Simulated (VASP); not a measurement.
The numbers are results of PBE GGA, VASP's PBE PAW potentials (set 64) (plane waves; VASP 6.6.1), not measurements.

VASP ran on this input.

### POSCAR
```
SiC
1.0
  0.0000000000   2.1800000000   2.1800000000
  2.1800000000   0.0000000000   2.1800000000
  2.1800000000   2.1800000000   0.0000000000
Si C
1 1
Cartesian
  0.0000000000   0.0000000000   0.0000000000
  3.2700000000   3.2700000000   3.2700000000
```

### KPOINTS
```
Automatic mesh
0
Gamma
  9 9 9
```

### INCAR
```
! general
SYSTEM = SiC
PREC   = Accurate
ENCUT  = 530
LREAL  = .FALSE.
LASPH  = .TRUE.

! electronic loop
EDIFF  = 1E-6
NELM   = 100
ALGO   = Normal

! smearing
ISMEAR = 0
SIGMA  = 0.05

! functional
GGA    = PE

! ions
IBRION = 2
NSW    = 60
ISIF   = 3
EDIFFG = -0.01

! output
LWAVE  = .FALSE.
LCHARG = .FALSE.
```

POTCAR, in this order: Si C (PBE.64 set). Program: vasp_std.

The run wrote:

**OUTCAR**
```
 ion  position               nearest neighbor table
   1  0.000  0.000  0.000-   2 1.89   2 1.89   2 1.89   2 1.89
   2  0.750  0.750  0.750-   1 1.89   1 1.89   1 1.89   1 1.89
  LATTYP: Found a face centered cubic cell.
 ALAT       =     4.3600000000
 Subroutine PRICEL returns:
 Original cell was already a primitive cell.
 Subroutine GETGRP returns: Found 24 space group operations
The static configuration has the point symmetry T_d .
The dynamic configuration has the point symmetry T_d .
 Subroutine INISYM returns: Found 24 space group operations
 Subroutine IBZKPT returns following result:
 Found     35 irreducible k-points:

 Following reciprocal coordinates:
            Coordinates               Weight
  0.000000  0.000000  0.000000      1.000000
  0.111111  0.000000  0.000000      8.000000
  0.222222  0.000000  0.000000      8.000000
  0.333333  0.000000  0.000000      8.000000
  0.444444  0.000000  0.000000      8.000000
  0.111111  0.111111  0.000000      6.000000
  0.222222  0.111111  0.000000     24.000000
  0.333333  0.111111  0.000000     24.000000
  0.444444  0.111111  0.000000     24.000000
 -0.444444  0.111111  0.000000     24.000000
 -0.333333  0.111111  0.000000     24.000000
 -0.222222  0.111111  0.000000     24.000000
 -0.111111  0.111111  0.000000     12.000000
  0.222222  0.222222  0.000000      6.000000
  0.333333  0.222222  0.000000     24.000000
  0.444444  0.222222  0.000000     24.000000
 -0.444444  0.222222  0.000000     24.000000
 -0.333333  0.222222  0.000000     24.000000
 -0.222222  0.222222  0.000000     12.000000
  0.333333  0.333333  0.000000      6.000000
  0.444444  0.333333  0.000000     24.000000
 -0.444444  0.333333  0.000000     24.000000
 -0.333333  0.333333  0.000000     12.000000
  0.444444  0.444444  0.000000      6.000000
...
```

File OSZICAR:
```
       N       E                     dE             d eps       ncg     rms          rms(c)
DAV:   1     0.563731996241E+01    0.56373E+01   -0.41831E+03   576   0.855E+02
DAV:   2    -0.165315378691E+02   -0.22169E+02   -0.21137E+02   840   0.111E+02
DAV:   3    -0.169080939875E+02   -0.37656E+00   -0.37656E+00   624   0.180E+01
DAV:   4    -0.169093170623E+02   -0.12231E-02   -0.12231E-02   880   0.111E+00
DAV:   5    -0.169093175531E+02   -0.49084E-06   -0.49084E-06   648   0.176E-02    0.880E+00
DAV:   6    -0.151187976880E+02    0.17905E+01   -0.76064E+00   600   0.157E+01    0.387E+00
DAV:   7    -0.150653109005E+02    0.53487E-01   -0.34077E-01   872   0.415E+00    0.177E+00
DAV:   8    -0.150575782663E+02    0.77326E-02   -0.18760E-02   568   0.126E+00    0.163E-01
DAV:   9    -0.150578710263E+02   -0.29276E-03   -0.78791E-04   904   0.243E-01    0.103E-01
DAV:  10    -0.150579809721E+02   -0.10995E-03   -0.20753E-04   728   0.114E-01    0.219E-02
DAV:  11    -0.150579818820E+02   -0.90994E-06   -0.41467E-05   704   0.397E-02    0.555E-03
DAV:  12    -0.150579820323E+02   -0.15023E-06   -0.16376E-06   512   0.993E-03
   1 F= -.15057982E+02 E0= -.15057982E+02  d E =-.150580E+02
       N       E                     dE             d eps       ncg     rms          rms(c)
DAV:   1    -0.150621362062E+02   -0.41543E-02   -0.19858E-01   592   0.385E+00    0.488E-01
DAV:   2    -0.150586947593E+02    0.34414E-02   -0.90793E-03   720   0.622E-01    0.241E-01
DAV:   3    -0.150579756893E+02    0.71907E-03   -0.10817E-03   680   0.233E-01    0.659E-02
DAV:   4    -0.150578431214E+02    0.13257E-03   -0.17392E-04   608   0.807E-02    0.292E-02
DAV:   5    -0.150578391358E+02    0.39856E-05   -0.41831E-06   816   0.175E-02    0.158E-02
DAV:   6    -0.150578381744E+02    0.96140E-06   -0.35150E-07   320   0.518E-03
   2 F= -.15057838E+02 E0= -.15057838E+02  d E =0.143858E-03
       N       E                     dE             d eps       ncg     rms          rms(c)
DAV:   1    -0.150615451780E+02   -0.37060E-02   -0.52235E-02   600   0.199E+00    0.251E-01
DAV:   2    -0.150606569583E+02    0.88822E-03   -0.23148E-03   680   0.316E-01    0.123E-01
DAV:   3    -0.150604738008E+02    0.18316E-03   -0.29325E-04   696   0.121E-01    0.328E-02
DAV:   4    -0.150604437422E+02    0.30059E-04   -0.45305E-05   624   0.412E-02    0.154E-02
DAV:   5    -0.150604440534E+02   -0.31116E-06   -0.11719E-06   552   0.907E-03
   3 F= -.15060444E+02 E0= -.15060444E+02  d E =-.246202E-02
```

### OUTCAR
```
------------------------ aborting loop because EDIFF is reached ----------------------------------------
  FORCE on cell =-STRESS in cart. coord.  units (eV):
  Direction    XX          YY          ZZ          XY          YZ          ZX
  --------------------------------------------------------------------------------------
  Total        0.0009269      0.0009269      0.0009269      0.0000000      0.0000000      0.0000000
  in kB        0.0707273      0.0707273      0.0707273      0.0000000      0.0000000      0.0000000
  external PRESSURE =       0.0707273 kB  Pullay stress =       0.0000000 kB
  volume of cell :       21.00
      direct lattice vectors                 reciprocal lattice vectors
     0.000000000  2.189663843  2.189663843    -0.228345552  0.228345552  0.228345552
     2.189663843  0.000000000  2.189663843     0.228345552 -0.228345552  0.228345552
     2.189663843  2.189663843 -0.000000000     0.228345552  0.228345552 -0.228345552
  FREE ENERGIE OF THE ION-ELECTRON SYSTEM (eV)
  ---------------------------------------------------
  free  energy   TOTEN  =       -15.0604440534 eV

  energy  without entropy=      -15.0604440534  energy(sigma->0) =      -15.06044405

 reached required accuracy - stopping structural energy minimisation
```
(Selected blocks of OUTCAR.)

**CONTCAR**
```
SiC
   1.00000000000000
     0.0000000000000000    2.1896638433385212    2.1896638433385212
     2.1896638433385212    0.0000000000000000    2.1896638433385212
     2.1896638433385212    2.1896638433385212   -0.0000000000000000
  Si              C
     1     1
Direct
     0.0000000000000000    0.0000000000000000    0.0000000000000000
     0.7500000000000000    0.7500000000000000    0.7500000000000000
```

OUTCAR:
```
 val. band max:        7.9435706313   @ k =   0.0000   0.0000   0.0000

 cond. band min:       9.4568900933   @ k =   0.4444   0.4444   0.0000


 Fermi energy:         8.1840663308

 k-point     1 :       0.0000    0.0000    0.0000
  band No.  band energies     occupation
      1      -7.3452      2.00000
      2       7.9436      2.00000
      3       7.9436      2.00000
      4       7.9436      2.00000
      5      14.0061      0.00000
      6      15.1498      0.00000
      7      15.1498      0.00000
      8      15.1498      0.00000

 k-point     2 :       0.1111    0.0000    0.0000
  band No.  band energies     occupation
      1      -7.1071      2.00000
      2       6.7334      2.00000
      3       7.7817      2.00000
      4       7.7817      2.00000
      5      14.2901      0.00000
      6      15.4383      0.00000
      7      15.4383      0.00000
      8      15.5041      0.00000

 k-point     3 :       0.2222    0.0000    0.0000
  band No.  band energies     occupation
      1      -6.4063      2.00000
      2       4.3198      2.00000
      3       7.4303      2.00000
      4       7.4303      2.00000
      5      13.9219      0.00000
      6      15.7759      0.00000
      7      15.7759      0.00000
      8      16.8621      0.00000

 k-point     4 :       0.3333    0.0000    0.0000
  band No.  band energies     occupation
      1      -5.3057      2.00000
      2       1.8148      2.00000
      3       7.1029      2.00000
      4       7.1029      2.00000
      5      13.4997      0.00000
      6      15.5130      0.00000
      7      15.5130      0.00000
      8      17.7546      0.00000

 k-point     5 :       0.4444    0.0000    0.0000
  band No.  band energies     occupation
      1      -4.0956      2.00000
      2      -0.1516      2.00000
      3       6.9189      2.00000
      4       6.9189      2.00000
      5      13.2738      0.00000
      6      15.1634      0.00000
      7      15.1634      0.00000
...
```

The compound is SiC in the zinc blende structure. This run relaxes it. Symmetry was kept, so distortions that lower it aren't found. The band edges are those on the 9 × 9 × 9 mesh, which misses X, where the conduction band has its minimum, so the gap between them is too wide for this functional.
